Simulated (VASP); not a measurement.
These are PBEsol GGA, VASP's PBE PAW potentials (set 64) (plane waves; VASP) values and carry that method's errors.

A VASP calculation is set up with these files.

**KPOINTS**
```
Automatic mesh
0
Gamma
5 5 5
0 0 0
```

File POSCAR:
```
TbTl3
1
    4.7221200000     0.0000000000     0.0000000000
    0.0000000000     4.7221200000     0.0000000000
    0.0000000000     0.0000000000     4.7221200000
Tb Tl
1 3
Direct
  0.0000000000   0.0000000000   0.0000000000
  0.0000000000   0.5000000000   0.5000000000
  0.5000000000   0.0000000000   0.5000000000
  0.5000000000   0.5000000000   0.0000000000
```

INCAR:
```
SYSTEM = TbTl3
PREC = Accurate
ENCUT = 300
EDIFF = 1E-6
NELM = 100
ALGO = Normal
LREAL = .FALSE.
LASPH = .TRUE.
ISMEAR = -1
SIGMA = 0.05
GGA = PS
LMAXMIX = 6
LWAVE = .FALSE.
LCHARG = .FALSE.
ISIF = 2
ISPIN = 2
LORBIT = 11
```

POTCAR, in this order: Tb Tl_d (PBE.64 set). Program: vasp_std. The INCAR's line for the spin-polarised start is left out here.

At this cut-off the stress carries a Pulay error, which pulls relaxed volumes low. The run starts with 6 μB on Tb, and with one Tb per cell only ferromagnetic order is possible; antiferromagnetic order was not tried. Tb's 4f electrons are in the valence without a Hubbard U, so plain GGA leaves partly filled, flat 4f bands at the Fermi level. This is a known failure for localised 4f shells, and the energy, moment and pressure rest on it. Unless said otherwise, spin-orbit coupling is left out, though it shifts the bands of the heavy elements here.

### Question
Estimate the energy per atom (σ→0), cell moment and pressure.

### Answer

* **energy per atom (σ→0)**: -4.744 eV/atom
* **cell moment**: 5.82 μB
* **pressure**: -1.37 GPa

**OSZICAR**
```
...
DAV:  23    -0.190264357515E+02    0.37620E-04   -0.13595E-05  1801   0.192E-02    0.194E-01
DAV:  24    -0.190264331865E+02    0.25649E-05   -0.56350E-05  1870   0.423E-02    0.656E-02
DAV:  25    -0.190264507865E+02   -0.17600E-04   -0.30269E-05  1902   0.239E-02    0.662E-02
DAV:  26    -0.190264456241E+02    0.51625E-05   -0.12757E-05  1397   0.205E-02    0.301E-02
DAV:  27    -0.190264478894E+02   -0.22653E-05   -0.55731E-07   952   0.465E-03    0.249E-02
DAV:  28    -0.190264488928E+02   -0.10034E-05   -0.47469E-07   820   0.538E-03    0.824E-03
DAV:  29    -0.190264488516E+02    0.41293E-07   -0.21738E-07   820   0.286E-03
   1 F= -.19026449E+02 E0= -.18974497E+02  d E =-.103904E+00  mag=     5.8209
```

The structure comes from a computed database's TbTl3 entry (Pm-3m); how it stands against other phases isn't given here. The cell was not relaxed at this level.
